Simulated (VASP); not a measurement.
Level of theory: PBEsol GGA, VASP's PBE PAW potentials (set 64) (plane waves; VASP).

Input for VASP

INCAR:
```
GGA = PS   # PBEsol
ENCUT = 520
ISIF = 2
ALGO = Normal   # blocked Davidson
SYSTEM = YN
LCHARG = .FALSE.
LMAXMIX = 4   # l cut-off of mixed one-centre charges
LWAVE = .FALSE.
SIGMA = 0.05   # width (eV)
LREAL = .FALSE.
EDIFF = 1E-7   # SCF stop (eV)
PREC = Accurate
NELM = 100
ISMEAR = 0   # Gaussian
LASPH = .TRUE.
```

### KPOINTS
```
K-points
0
gamma
  9 9 9
0 0 0
```

POSCAR:
```
YN
1.0
  0.0000000000   2.4277562655   2.4277562655
  2.4277562655   0.0000000000   2.4277562655
  2.4277562655   2.4277562655   0.0000000000
Y N
1 1
Cart
  0.0000000000   0.0000000000   0.0000000000
  2.4277562655   2.4277562655   2.4277562655
```

POTCAR, in this order: Y_sv N (PBE.64 set). Program: vasp_std.

The run wrote:

### OUTCAR
```
 ion  position               nearest neighbor table
   1  0.000  0.000  0.000-   2 2.43   2 2.43   2 2.43   2 2.43   2 2.43   2 2.43
   2  0.500  0.500  0.500-   1 2.43   1 2.43   1 2.43   1 2.43   1 2.43   1 2.43
  LATTYP: Found a face centered cubic cell.
 ALAT       =     4.8555125310
 Subroutine PRICEL returns:
 Original cell was already a primitive cell.
 Subroutine GETGRP returns: Found 48 space group operations
The static configuration has the point symmetry O_h .
The dynamic configuration has the point symmetry O_h .
 Subroutine INISYM returns: Found 48 space group operations
 Subroutine IBZKPT returns following result:
 Found     35 irreducible k-points:

 Following reciprocal coordinates:
            Coordinates               Weight
  0.000000  0.000000  0.000000      1.000000
  0.111111  0.000000  0.000000      8.000000
  0.222222  0.000000  0.000000      8.000000
  0.333333  0.000000  0.000000      8.000000
  0.444444  0.000000  0.000000      8.000000
  0.111111  0.111111  0.000000      6.000000
  0.222222  0.111111  0.000000     24.000000
  0.333333  0.111111  0.000000     24.000000
  0.444444  0.111111  0.000000     24.000000
 -0.444444  0.111111  0.000000     24.000000
 -0.333333  0.111111  0.000000     24.000000
 -0.222222  0.111111  0.000000     24.000000
 -0.111111  0.111111  0.000000     12.000000
  0.222222  0.222222  0.000000      6.000000
  0.333333  0.222222  0.000000     24.000000
  0.444444  0.222222  0.000000     24.000000
 -0.444444  0.222222  0.000000     24.000000
 -0.333333  0.222222  0.000000     24.000000
 -0.222222  0.222222  0.000000     12.000000
  0.333333  0.333333  0.000000      6.000000
  0.444444  0.333333  0.000000     24.000000
 -0.444444  0.333333  0.000000     24.000000
 -0.333333  0.333333  0.000000     12.000000
  0.444444  0.444444  0.000000      6.000000
 -0.444444  0.444444  0.000000     12.000000
  0.333333  0.222222  0.111111     24.000000
  0.444444  0.222222  0.111111     48.000000
 -0.444444  0.222222  0.111111     48.000000
  0.444444  0.333333  0.111111     24.000000
 -0.444444  0.333333  0.111111     48.000000
 -0.333333  0.333333  0.111111     48.000000
 -0.222222  0.333333  0.111111     24.000000
 -0.444444  0.444444  0.111111     24.000000
 -0.333333  0.444444  0.111111     24.000000
 -0.333333  0.444444  0.222222     24.000000
   k-points           NKPTS =     35   k-points in BZ     NKDIM =     35   number of bands    NBANDS=     12
   number of dos      NEDOS =    301   number of ions     NIONS =      2
   total plane-waves  NPLWV =  21952
   dimension x,y,z NGX =    28 NGY =   28 NGZ =   28
   dimension x,y,z NGXF=    56 NGYF=   56 NGZF=   56
   ions per type =               1   1
   PREC   = accura    normal or accurate (medium, high low for compatibility)
   ISTART =      0    job   : 0-new  1-cont  2-samecut
   ICHARG =      2    charge: 1-file 2-atom 10-const
   ISPIN  =      1    spin polarized calculation?
   LNONCOLLINEAR =      F non collinear calculations
   LSORBIT =      F    spin-orbit coupling
   INIWAV =      1    electr: 0-lowe 1-rand  2-diag
   ENCUT  =  520.0 eV  38.22 Ry    6.18 a.u.   6.38  6.38  6.38*2*pi/ulx,y,z
   NELM   =    100;   NELMIN=  2; NELMDL= -5     # of ELM steps
   EDIFF  = 0.1E-06   stopping-criterion for ELM
   LREAL  =      F    real-space projection
   NLSPLINE    = F    spline interpolate recip. space projectors
   LMAXMIX     =    4 max onsite mixed and CHGCAR
   VOSKOWN=      0    Vosko Wilk Nusair interpolation
   EDIFFG = 0.1E-05   stopping-criterion for IOM
   NSW    =      0    number of steps for IOM
   NBLOCK =      1;   KBLOCK =      1    inner block; outer block
   IBRION =     -1    ionic relax: 0-MD 1-quasi-New 2-CG
...
```

OSZICAR:
```
       N       E                     dE             d eps       ncg     rms          rms(c)
DAV:   1     0.538031186339E+02    0.53803E+02   -0.87612E+03   840   0.135E+03
DAV:   2    -0.192530632913E+02   -0.73056E+02   -0.66699E+02  1100   0.254E+02
DAV:   3    -0.223927573056E+02   -0.31397E+01   -0.31164E+01  1088   0.465E+01
DAV:   4    -0.225067743309E+02   -0.11402E+00   -0.11389E+00  1100   0.819E+00
DAV:   5    -0.225098461979E+02   -0.30719E-02   -0.30716E-02  1052   0.108E+00    0.337E+01
DAV:   6    -0.193357336299E+02    0.31741E+01   -0.16077E+01   996   0.294E+01    0.338E+01
DAV:   7    -0.191616175012E+02    0.17412E+00   -0.12134E+00  1040   0.842E+00    0.244E+01
DAV:   8    -0.191391549040E+02    0.22463E-01   -0.25338E-01  1056   0.469E+00    0.750E+00
DAV:   9    -0.191297119979E+02    0.94429E-02   -0.37008E-02  1036   0.164E+00    0.781E-01
DAV:  10    -0.191297673175E+02   -0.55320E-04   -0.59429E-04  1036   0.253E-01    0.623E-01
DAV:  11    -0.191298634715E+02   -0.96154E-04   -0.62939E-04   960   0.276E-01    0.766E-02
DAV:  12    -0.191298617502E+02    0.17213E-05   -0.52096E-05  1012   0.675E-02    0.846E-02
DAV:  13    -0.191298608880E+02    0.86220E-06   -0.60742E-06  1072   0.206E-02    0.258E-02
DAV:  14    -0.191298606158E+02    0.27217E-06   -0.60208E-07  1016   0.740E-03    0.107E-02
DAV:  15    -0.191298604355E+02    0.18035E-06   -0.20870E-07   856   0.461E-03    0.194E-03
DAV:  16    -0.191298604025E+02    0.32933E-07   -0.73293E-09   452   0.963E-04
   1 F= -.19129860E+02 E0= -.19129830E+02  d E =-.605030E-04
```

File OUTCAR:
```
------------------------ aborting loop because EDIFF is reached ----------------------------------------
  FORCE on cell =-STRESS in cart. coord.  units (eV):
  Direction    XX          YY          ZZ          XY          YZ          ZX
  --------------------------------------------------------------------------------------
  Total       -0.0031716     -0.0031716     -0.0031716      0.0000000     -0.0000000     -0.0000000
  in kB       -0.1775575     -0.1775575     -0.1775575      0.0000000     -0.0000000     -0.0000000
  external PRESSURE =      -0.1775575 kB  Pullay stress =       0.0000000 kB
  volume of cell :       28.62
      direct lattice vectors                 reciprocal lattice vectors
     0.000000000  2.427756265  2.427756265    -0.205951482  0.205951482  0.205951482
     2.427756265  0.000000000  2.427756265     0.205951482 -0.205951482  0.205951482
     2.427756265  2.427756265  0.000000000     0.205951482  0.205951482 -0.205951482
 POSITION                                       TOTAL-FORCE (eV/Angst)
 -----------------------------------------------------------------------------------
      0.00000      0.00000      0.00000        -0.000000      0.000000      0.000000
      2.42776      2.42776      2.42776         0.000000     -0.000000     -0.000000
 -----------------------------------------------------------------------------------
    total drift:                                0.000000      0.000000      0.000000
  FREE ENERGIE OF THE ION-ELECTRON SYSTEM (eV)
  ---------------------------------------------------
  free  energy   TOTEN  =       -19.1298604025 eV

  energy  without entropy=      -19.1297998995  energy(sigma->0) =      -19.12983015
```
(Selected blocks of OUTCAR.)

The compound is YN in the rock salt structure. It was relaxed first.
